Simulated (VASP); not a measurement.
# Si (a cell with a defect) in VASP: further runs

The runs below take Si (a cell with a defect) through single point, with PBE.

Everything below comes from runs of VASP 6.6.1. Logs are shortened: lines on timing, memory, paths and dates and some standing lists are left out, and cuts for length are marked.

## 1. The cell of the first run

The cell holds a defect, 17 atoms: a = 7.679 Å, b = 7.679 Å, c = 7.679 Å, α = 60.00°, β = 60.00°, γ = 60.00°.

## 2. Single point, PBE

Contents of INCAR:

```
SYSTEM = Si
PREC = Accurate
ENCUT = 520
EDIFF = 1E-6
ISMEAR = -1
SIGMA = 0.02
LREAL = Auto
LASPH = .True.
NELM = 80
ALGO = Normal
ISIF = 2
LWAVE = .False.
LCHARG = .False.
GGA = PE
NBANDS = 48
```

Contents of KPOINTS:

```
Automatic mesh
0
Gamma
  2 2 2
  0 0 0
```

Contents of POSCAR:

```
Si
1.0
    0.0000000000      5.4300000000      5.4300000000
    5.4300000000      0.0000000000      5.4300000000
    5.4300000000      5.4300000000      0.0000000000
Si
17
Direct
   -0.0001197053      0.0402670350     -0.0075598527
    0.0971639042      0.1797237569      0.1279005525
   -0.0348895028      0.0297513812      0.5214640884
    0.1489318600      0.0947329650      0.6241620626
   -0.0289318600      0.5555985267     -0.0033517495
    0.2027163904      0.4726427256      0.1545580110
   -0.0053683241      0.4652025783      0.5143001842
    0.0632965009      0.6553222836      0.6246408840
    0.4519705341      0.0454143646      0.0167034991
    0.6524861878      0.0962246777      0.1266114180
    0.5371178637      0.0066206262      0.4708379374
    0.5931583794      0.1673388582      0.6350736648
    0.5366758748      0.4712062615     -0.0022928177
    0.6180294659      0.6104972376      0.1439594843
    0.4103591160      0.5516482505      0.5291252302
    0.6232320442      0.5932688766      0.6421639042
    0.2060681400      0.7627163904      0.1960865562
```

Potentials or basis: VASP PAW PBE potentials, release 64 (Si).

Run with:

```console
$ cat potpaw_PBE.64/Si/POTCAR > POTCAR
$ mpirun -np 1 vasp_std > vasp.out
```

OUTCAR:

```text
SYSTEM = Si
   PREC = Accurate
   ENCUT = 520
   EDIFF = 1E-6
   ISMEAR = -1
   LREAL = Auto
   LASPH = .True.
   NELM = 80
   ISIF = 2
   GGA = PE

 ion  position               nearest neighbor table
   1  1.000  0.040  0.992-  10 2.22  17 2.29   2 2.34   4 2.35
   2  0.097  0.180  0.128-   9 2.23   1 2.34   5 2.36   3 2.47  17 2.70   6 2.87
   3  0.965  0.030  0.521-   4 2.25  12 2.33   8 2.37   2 2.47
   4  0.149  0.095  0.624-   3 2.25   7 2.33   1 2.35  11 2.45
   5  0.971  0.556  0.997-  14 2.25   6 2.30   2 2.36   8 2.36
   6  0.203  0.473  0.155-  13 2.22   5 2.30   7 2.39  17 2.42   2 2.87
   7  0.995  0.465  0.514-  16 2.33   4 2.33   8 2.36   6 2.39  17 2.83
   8  0.063  0.655  0.625-  15 2.19   5 2.36   7 2.36   3 2.37  17 2.70
   9  0.452  0.045  0.017-   2 2.23  10 2.34  12 2.39  14 2.73  17 2.95
  10  0.652  0.096  0.127-  11 2.17   1 2.22   9 2.34  13 2.35
  11  0.537  0.007  0.471-  10 2.17  12 2.44   4 2.45  16 2.62
  12  0.593  0.167  0.635-   3 2.33   9 2.39  11 2.44  15 2.44
  13  0.537  0.471  0.998-   6 2.22  16 2.24  14 2.32  10 2.35  17 2.76
  14  0.618  0.610  0.144-   5 2.25  13 2.32  15 2.48  17 2.65   9 2.73
  15  0.410  0.552  0.529-   8 2.19  16 2.40  12 2.44  14 2.48  17 2.99
  16  0.623  0.593  0.642-  13 2.24   7 2.33  15 2.40  11 2.62
  17  0.206  0.763  0.196-   1 2.29   6 2.42  14 2.65   8 2.70   2 2.70  13 2.76   7 2.83   9 2.95
                            15 2.99

  LATTYP: Found a face centered cubic cell.
 ALAT       =    10.8600000000

  Lattice vectors:

 A1 = (   0.0000000000,   5.4300000000,   5.4300000000)
 A2 = (   5.4300000000,   0.0000000000,   5.4300000000)
 A3 = (   5.4300000000,   5.4300000000,   0.0000000000)

Analysis of symmetry for initial positions (statically):
[... 5 lines left out ...]
 face centered cubic supercell.

 Subroutine GETGRP returns: Found  1 space group operations
 (whereof  1 operations were pure point group operations)
 out of a pool of 48 trial point group operations.

The static configuration has the point symmetry C_1 .

Analysis of symmetry for dynamics (positions and initial velocities):
[... 5 lines left out ...]
 face centered cubic supercell.

 Subroutine GETGRP returns: Found  1 space group operations
 (whereof  1 operations were pure point group operations)
 out of a pool of 48 trial point group operations.

The dynamic configuration has the point symmetry C_1 .

 Subroutine INISYM returns: Found  1 space group operations
 (whereof  1 operations are pure point group operations),
 and found     1 'primitive' translations

----------------------------------------------------------------------------------------

                                     Primitive cell

  volume of cell :     320.2060

  direct lattice vectors                    reciprocal lattice vectors
     0.000000000  5.430000000  5.430000000    -0.092081031  0.092081031  0.092081031
     5.430000000  0.000000000  5.430000000     0.092081031 -0.092081031  0.092081031
     5.430000000  5.430000000  0.000000000     0.092081031  0.092081031 -0.092081031

  length of vectors
     7.679179644  7.679179644  7.679179644     0.159489025  0.159489025  0.159489025

  position of ions in fractional coordinates (direct lattice)
     0.999880295  0.040267035  0.992440147
     0.097163904  0.179723757  0.127900553
     0.965110497  0.029751381  0.521464088
     0.148931860  0.094732965  0.624162063
     0.971068140  0.555598527  0.996648251
     0.202716390  0.472642726  0.154558011
[... 9 lines left out ...]
     0.623232044  0.593268877  0.642163904
     0.206068140  0.762716390  0.196086556

  ion indices of the primitive-cell ions
   primitive index   ion index
                 1           1
                 2           2
                 3           3
                 4           4
                 5           5
                 6           6
[... 9 lines left out ...]
                16          16
                17          17

----------------------------------------------------------------------------------------

 KPOINTS: Automatic mesh

Automatic generation of k-mesh.
 Grid dimensions read from file:
 generate k-points for:    2    2    2

 Generating k-lattice:

  Cartesian coordinates                     Fractional coordinates (reciprocal lattice)
    -0.046040516  0.046040516  0.046040516     0.500000000  0.000000000  0.000000000
     0.046040516 -0.046040516  0.046040516     0.000000000  0.500000000  0.000000000
     0.046040516  0.046040516 -0.046040516     0.000000000  0.000000000  0.500000000

  Length of vectors
     0.079744512  0.079744512  0.079744512

  Shift w.r.t. Gamma in fractional coordinates (k-lattice)
     0.000000000  0.000000000  0.000000000

 Subroutine IBZKPT returns following result:
 ===========================================

 Found      8 irreducible k-points:

 Following reciprocal coordinates:
            Coordinates               Weight
  0.000000  0.000000  0.000000      1.000000
  0.500000  0.000000  0.000000      1.000000
  0.000000  0.500000  0.000000      1.000000
  0.000000  0.000000  0.500000      1.000000
  0.500000  0.500000  0.500000      1.000000
  0.500000  0.500000  0.000000      1.000000
  0.000000  0.500000  0.500000      1.000000
  0.500000  0.000000  0.500000      1.000000
   k-points           NKPTS =      8   k-points in BZ     NKDIM =      8   number of bands    NBANDS=     48
   number of dos      NEDOS =    301   number of ions     NIONS =     17
   total plane-waves  NPLWV = 216000
   dimension x,y,z NGX =    60 NGY =   60 NGZ =   60
   dimension x,y,z NGXF=   120 NGYF=  120 NGZF=  120
   ions per type =              17
   NGX,Y,Z   is equivalent  to a cutoff of  12.99, 12.99, 12.99 a.u.
   NGXF,Y,Z  is equivalent  to a cutoff of  25.98, 25.98, 25.98 a.u.
 SYSTEM =  Si
   PREC   = accura    normal or accurate (medium, high low for compatibility)
   ISTART =      0    job   : 0-new  1-cont  2-samecut
   ICHARG =      2    charge: 1-file 2-atom 10-const
   ISPIN  =      1    spin polarized calculation?
   LNONCOLLINEAR =      F non collinear calculations
   LSORBIT =      F    spin-orbit coupling
   LASPH  =      T    aspherical Exc in radial PAW
   ENCUT  =  520.0 eV  38.22 Ry    6.18 a.u.  14.28 14.28 14.28*2*pi/ulx,y,z
   NELM   =     80;   NELMIN=  2; NELMDL= -5     # of ELM steps
   EDIFF  = 0.1E-05   stopping-criterion for ELM
   LREAL  =      T    real-space projection
   EDIFFG = 0.1E-04   stopping-criterion for IOM
   NSW    =      0    number of steps for IOM
   IBRION =     -1    ionic relax: 0-MD 1-quasi-New 2-CG
   NFREE  =      0    steps in history (QN), initial steepest desc. (CG)
   ISIF   =      2    stress and relaxation
   ISYM   =      2    0-nonsym 1-usesym 2-fastsym
   POTIM  = 0.5000    time-step for ionic-motion
   TEBEG  =    0.0;   TEEND  =   0.0 temperature during run
   PSTRESS=    0.0 pullay stress
   NELECT =      68.0000    total number of electrons
   NUPDOWN=      -1.0000    fix difference up-down
   EMIN   =  10.00;   EMAX   =-10.00  energy-range for DOS
   EFERMI =   0.00;   METHOD = LEGACY
   ISMEAR =    -1;   SIGMA  =   0.02  broadening in eV -4-tet -1-fermi 0-gaus
   EFERMI_NEDOS =   21; number of points for ismear=-14 and -15
   IALGO  =     38    algorithm
   IMIX   =      4    mixing-type and parameters
     AMIX     =   0.40;   BMIX     =  1.00
     AMIX_MAG =   1.60;   BMIX_MAG =  1.00
  volume/ion in A,a.u.               =      18.84       127.11
  Fermi-wavevector in a.u.,A,eV,Ry     =   0.976715  1.845724 12.979587  0.953973
  Thomas-Fermi vector in A             =   2.107356
   LORBIT       =      0    0 simple, 1 ext, 2 COOP (PROOUT), +10 PAW based schemes
   GGA     = PE    functional components
   LHFCALC =     F    Hartree Fock is set to
   AEXX    =    0.0000 exact exchange contribution
   IVDW    =     0    specifies the selected vdW correction
   LEPSILON=     F    determine dielectric tensor
   LRPA    =     F    only Hartree local field effects (RPA)
 non-spin polarized calculation
  energy-cutoff  :      520.00
  volume of cell :      320.21
 maximum number of plane-waves:      8646
 NGX is ok and might be reduce to    60
   NGX = 29   NGY = 29   NGZ = 29

 number of electron      68.0000000 magnetization

 Free energy of the ion-electron system (eV)
  ---------------------------------------------------
  ext. energy  EPLUGINS =         0.00000000
  ---------------------------------------------------
  free energy    TOTEN  =       -85.61092613 eV

  energy without entropy =      -85.60872205  energy(sigma->0) =      -85.60982409

 E-fermi :   6.6273     XC(G=0):  -9.7199

 val. band max:        6.5687181903   @ k =   0.0000   0.0000   0.5000
 cond. band min:       6.6844302345   @ k =   0.0000   0.0000   0.0000
 fundamental gap:      0.1157120441
 Fermi energy:         6.6273252507

 k-point     1 :       0.0000    0.0000    0.0000
  band No.  band energies     occupation
      1      -6.1395      2.00000
      2      -3.8422      2.00000
      3      -3.7225      2.00000
      4      -3.5155      2.00000
      5      -3.2472      2.00000
      6      -2.7262      2.00000
[... 38 lines left out ...]
     45       8.8303      0.00000
     46       8.9003      0.00000

 k-point     2 :       0.5000    0.0000    0.0000
  band No.  band energies     occupation
      1      -5.5859      2.00000
      2      -5.0163      2.00000
      3      -3.5931      2.00000
      4      -3.4958      2.00000
      5      -3.3972      2.00000
      6      -3.1353      2.00000
[... 38 lines left out ...]
     45       9.7756      0.00000
     46      10.0811      0.00000

 k-point     3 :       0.0000    0.5000    0.0000
  band No.  band energies     occupation
      1      -5.5229      2.00000
      2      -5.1848      2.00000
      3      -3.6459      2.00000
      4      -3.3637      2.00000
      5      -3.2434      2.00000
      6      -2.9504      2.00000
[... 234 lines left out ...]
     45      10.3056      0.00000
     46      10.3624      0.00000

 k-point     8 :       0.5000    0.0000    0.5000
  band No.  band energies     occupation
      1      -5.4362      2.00000
      2      -4.6934      2.00000
      3      -4.3160      2.00000
      4      -3.8850      2.00000
      5      -3.7176      2.00000
      6      -3.5299      2.00000
[... 38 lines left out ...]
     45      10.1905      0.00000
     46      10.5059      0.00000
 [bands above 46 left out]

------------------------ aborting loop because EDIFF is reached ----------------------------------------

  FORCE on cell =-STRESS in cart. coord.  units (eV):
  Direction    XX          YY          ZZ          XY          YZ          ZX
  --------------------------------------------------------------------------------------
  -------------------------------------------------------------------------------------
  Total        6.5587547     14.3029931     10.6157335      0.5399765      6.0573079     -4.3619432
  in kB       32.8172728     71.5662114     53.1167026      2.7018170     30.3082423    -21.8253441
  external PRESSURE =      52.5000623 kB  Pullay stress =       0.0000000 kB

 VOLUME and BASIS-vectors are now :
 -----------------------------------------------------------------------------
  energy-cutoff  :      520.00
  volume of cell :      320.21
      direct lattice vectors                 reciprocal lattice vectors
     0.000000000  5.430000000  5.430000000    -0.092081031  0.092081031  0.092081031
     5.430000000  0.000000000  5.430000000     0.092081031 -0.092081031  0.092081031
     5.430000000  5.430000000  0.000000000     0.092081031  0.092081031 -0.092081031

 POSITION                                       TOTAL-FORCE (eV/Angst)
 -----------------------------------------------------------------------------------
      5.60760     10.81830      5.64800        -1.035162     -0.015240      0.685948
      1.67040      1.22210      1.50350         1.330527     -0.284793     -0.957533
      2.99310      8.07210      5.40210        -0.928649     -1.008753      0.114135
      3.90360      4.19790      1.32310         0.374369      0.936610      0.940290
      8.42870     10.68470      8.28980        -0.376607      0.186394      0.439819
      3.40570      1.94000      3.66720         0.727084     -1.013286     -1.401221
[... 9 lines left out ...]
      6.70840      6.87110      6.60560         0.081281     -1.882568      1.310423
      5.20630      2.18370      5.26050        -0.188617      0.565634      0.005480
 -----------------------------------------------------------------------------------
    total drift:                               -0.001026     -0.000673      0.000591

  FREE ENERGIE OF THE ION-ELECTRON SYSTEM (eV)
  ---------------------------------------------------
  free  energy   TOTEN  =       -85.6109261346 eV

  energy  without entropy=      -85.6087220544  energy(sigma->0) =      -85.60982409
```

Wall time 2.8 min (1 thread of Intel Xeon Platinum 8488C (Sapphire Rapids), shared host); peak memory 0.46 GiB.

Results:

- Free energy: -85.6109 eV
- Pressure: 5.3 GPa
- Largest force: 3.661 eV/Å
- Band gap on the k mesh: zero (band 34 reaches 6.79 eV, above the bottom of band 35 at 6.42 eV)

Forces on the atoms (eV/Å):
```
Si  -1.035 -0.015  0.686
Si   1.331 -0.285 -0.958
Si  -0.929 -1.009  0.114
Si   0.374  0.937  0.940
Si  -0.377  0.186  0.440
Si   0.727 -1.013 -1.401
Si  -0.083  0.042 -0.025
Si   0.829 -0.824 -0.447
Si  -1.969  1.040  0.036
Si  -0.660 -1.522  0.271
Si   1.772  1.919 -2.521
Si   0.205 -0.532 -0.526
Si  -0.028  1.132  0.593
Si   2.404 -0.769 -0.323
Si  -2.455  2.030  1.804
Si   0.081 -1.883  1.310
Si  -0.189  0.566  0.005
```

Stress tensor (GPa, compression positive):
```
 3.28  0.27 -2.18
 0.27  7.16  3.03
-2.18  3.03  5.31
```

Caveat: the k points lie up to 0.50 Å⁻¹ apart.

## 3. Single point, PBE

Contents of INCAR:

```
SYSTEM = Si
PREC = Accurate ; ENCUT = 520
EDIFF = 1E-7 ; ISMEAR = -1
SIGMA = 0.02 ; LREAL = Auto
LASPH = .TRUE. ; NELM = 80
ALGO = Normal ; ISIF = 2
LWAVE = .FALSE. ; LCHARG = .FALSE.
GGA = PE ; NBANDS = 48
```

Contents of KPOINTS:

```
Automatic mesh
0
G
  2 2 2
  0 0 0
```

Contents of POSCAR:

```
Si
1.0
    0.0000000000      5.4300000000      5.4300000000
    5.4300000000      0.0000000000      5.4300000000
    5.4300000000      5.4300000000      0.0000000000
Si
17
Direct
   -0.1393922652     -0.0641988950      0.0391712707
    0.0478453039      0.1569981584      0.0213443831
    0.0244935543     -0.0028176796      0.4749539595
    0.0529926335      0.1758471455      0.6817587477
    0.0898895028      0.6232044199     -0.0860405157
    0.0760128913      0.3885727440      0.2791804788
    0.0044475138      0.5429005525      0.6522375691
    0.2786924494      0.7021731123      0.5244935543
    0.4307826888     -0.0247237569     -0.0265653775
    0.4882412523      0.1590699816      0.1517955801
    0.4274033149      0.0300736648      0.5688029466
    0.6399171271      0.1121454880      0.6388489871
    0.5178176796      0.5064917127      0.0307826888
    0.6711694291      0.6479281768      0.0919613260
    0.7020626151      0.4715837937      0.4293001842
    0.6112983425      0.6584254144      0.6539871087
    0.1482228361      0.7145211786      0.1883885820
```

Potentials or basis: VASP PAW PBE potentials, release 64 (Si).

Run with:

```console
$ cat potpaw_PBE.64/Si/POTCAR > POTCAR
$ mpirun -np 1 vasp_std > vasp.out
```

Run time: 3.3 min. Hardware: 1 thread of Intel Xeon Platinum 8488C (Sapphire Rapids), shared host; peak memory 0.47 GiB.

The run converged. Its results:

```
Free energy            : -83.6423 eV
Pressure               : -2.1 GPa
Largest force          : 3.151 eV/Å
Band gap on the k mesh : 0.02 eV
```

Forces in eV/Å, atoms in the order of the input:
```
Si  -0.489  0.028  0.862
Si   0.228  0.799 -0.019
Si   1.980 -2.350  0.697
Si  -0.376 -0.273 -0.178
Si   0.305 -0.554 -0.322
Si  -0.575  0.717  0.068
Si  -0.072 -0.611 -0.683
Si  -1.504  1.917 -0.798
Si   1.754  0.205  0.039
Si   0.867  0.415 -0.737
Si  -1.274 -0.728  0.594
Si  -0.474 -0.571  1.480
Si  -0.906 -0.941 -1.099
Si  -0.394  0.595  1.122
Si   0.795  0.277 -1.073
Si  -0.001  0.693  0.442
Si   0.134  0.381 -0.395
```

Stress tensor (GPa, compression positive):
```
-2.46 -1.54  0.37
-1.54  0.54 -0.89
 0.37 -0.89 -4.41
```

Levels at points of the mesh, in eV from the valence-band top:
```tsv
k point	band 30	band 31	band 32	band 33	band 34	band 35	band 36	band 37	band 38	band 39
(0.00, 0.00, 0.00)	-0.76	-0.44	-0.27	-0.25	-0.03	0.35	0.48	0.74	0.98	1.05
(0.50, 0.00, 0.00)	-1.17	-0.86	-0.78	-0.60	-0.21	0.44	0.73	1.05	1.12	1.65
(0.00, 0.50, 0.00)	-1.11	-0.88	-0.78	-0.70	-0.19	0.51	0.61	1.05	1.27	1.54
(0.00, 0.00, 0.50)	-1.33	-1.15	-0.67	-0.27	-0.22	0.30	0.63	0.91	1.22	1.52
(0.50, 0.50, 0.50)	-1.19	-0.72	-0.46	-0.23	0.00	0.33	0.47	0.89	1.29	1.57
(0.50, 0.50, 0.00)	-1.04	-0.88	-0.69	-0.61	-0.38	0.02	0.82	1.09	1.32	1.52
(0.00, 0.50, 0.50)	-1.14	-0.87	-0.60	-0.48	-0.17	0.13	0.72	1.04	1.36	1.52
(0.50, 0.00, 0.50)	-1.23	-0.84	-0.57	-0.42	-0.18	0.21	0.74	1.00	1.26	1.64
```

Caveat: the k points lie up to 0.50 Å⁻¹ apart.

[end of part 1 of 3]
